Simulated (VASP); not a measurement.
Data:

```yaml
crystal:
  lattice:
    - [0.00000, 2.38414, 2.38414]
    - [2.40822, -0.02408, 2.40822]
    - [2.40822, 2.40822, -0.02408]
  atoms:
    - { symbol: B, position: [0.00086, 0.99914, 0.99914] }
    - { symbol: As, position: [0.24914, 0.25086, 0.25086] }
```

These are PBE GGA, VASP's PBE PAW potentials (set 64) (plane waves; VASP) values and carry that method's errors. Numerical set-up: 600 eV cut-off, 10×10×10 Γ-centred mesh, Gaussian smearing of 0.050 eV, potentials B As.

Give the stress tensor in GPa (positive for a compressed cell).

```
-0.01   0.00   0.00
 0.00   0.06   2.89
 0.00   2.89   0.06
```
The pressure is its mean diagonal, 0.04 GPa.

The compound is BAs in the zinc blende structure. This cell was strained or had an atom moved on purpose. Symmetry was kept, so distortions that lower it aren't found.
